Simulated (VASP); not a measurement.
Level of theory: PW91 GGA, VASP's PBE PAW potentials (set 64) (plane waves; VASP).

A VASP calculation is set up with these files.

**INCAR**
```
SYSTEM = Bi atom
PREC = Normal; ENCUT = 520; LREAL = .FALSE.
LASPH = .TRUE.; ISYM = 0
EDIFF = 1E-6; NELM = 200; ALGO = All
LMAXMIX = 4
ISMEAR = 0; SIGMA = 0.01
GGA = 91
ISPIN = 2; MAGMOM = 3; NUPDOWN = 3
LWAVE = .FALSE.; LCHARG = .FALSE.; LORBIT = 10
```

### KPOINTS
```
Automatic mesh
0
Gamma
1 1 1
0 0 0
```

**POSCAR**
```
Bi atom
1
   12.0000000000     0.0000000000     0.0000000000
    0.0000000000    12.5000000000     0.0000000000
    0.0000000000     0.0000000000    13.0000000000
Bi
1
Direct
  0.0000000000   0.0000000000   0.0000000000
```

POTCAR, in this order: Bi_d (PBE.64 set). Program: vasp_gam. Read from the step before: WAVECAR.

What VASP printed:

OSZICAR:
```
       N       E                     dE             d eps       ncg     rms           ort
SDA:   1    -0.128954721254E+01   -0.12895E+01    0.00000E+00    13   0.486E-01   0.000E+00
CGA:   2    -0.129440361180E+01   -0.48564E-02   -0.48654E-02    13   0.377E-02   0.190E-03
CGA:   3    -0.129528074070E+01   -0.87713E-03   -0.87736E-03    13   0.115E-02  -0.493E-05
CGA:   4    -0.129553673959E+01   -0.25600E-03   -0.25647E-03    13   0.222E-03  -0.156E-04
CGA:   5    -0.129558749497E+01   -0.50755E-04   -0.50836E-04    13   0.482E-04  -0.229E-05
CGA:   6    -0.129560049104E+01   -0.12996E-04   -0.13256E-04    13   0.165E-04  -0.337E-05
CGA:   7    -0.129560515711E+01   -0.46661E-05   -0.47021E-05    13   0.632E-05  -0.364E-06
SDA:   8    -0.129560732660E+01   -0.21695E-05   -0.27786E-05    13   0.485E-05  -0.263E-05
CGA:   9    -0.129560806266E+01   -0.73606E-06   -0.79547E-06    13   0.629E-06   0.765E-06
   1 F= -.12956081E+01 E0= -.12956081E+01  d E =-.219273E-27  mag=     3.0000
```

### OUTCAR
```
------------------------ aborting loop because EDIFF is reached ----------------------------------------
  FORCE on cell =-STRESS in cart. coord.  units (eV):
  Direction    XX          YY          ZZ          XY          YZ          ZX
  --------------------------------------------------------------------------------------
  Total       -0.0138845     -0.0192284     -0.0173926     -0.0000000      0.0000001      0.0000000
  in kB       -0.0114079     -0.0157987     -0.0142903     -0.0000000      0.0000001      0.0000000
  external PRESSURE =      -0.0138323 kB  Pullay stress =       0.0000000 kB
  volume of cell :     1950.00
      direct lattice vectors                 reciprocal lattice vectors
    12.000000000  0.000000000  0.000000000     0.083333333  0.000000000  0.000000000
     0.000000000 12.500000000  0.000000000     0.000000000  0.080000000  0.000000000
     0.000000000  0.000000000 13.000000000     0.000000000  0.000000000  0.076923077
 POSITION                                       TOTAL-FORCE (eV/Angst)
 -----------------------------------------------------------------------------------
      0.00000      0.00000      0.00000         0.000000     -0.000000     -0.000000
 -----------------------------------------------------------------------------------
    total drift:                                0.000000     -0.000000     -0.000000
  FREE ENERGIE OF THE ION-ELECTRON SYSTEM (eV)
  ---------------------------------------------------
  free  energy   TOTEN  =        -1.2956080627 eV

  energy  without entropy=       -1.2956080627  energy(sigma->0) =       -1.29560806

 total charge

# of ion       s       p       d       tot
------------------------------------------
    1        1.542   1.284   9.884  12.709

 magnetization (x)

# of ion       s       p       d       tot
------------------------------------------
    1        0.000   1.284  -0.002   1.282
```
(Selected blocks of OUTCAR.)

The atom is in its half-filled p³ quartet state, run without spin–orbit coupling.

The cell is a free atom in a box.
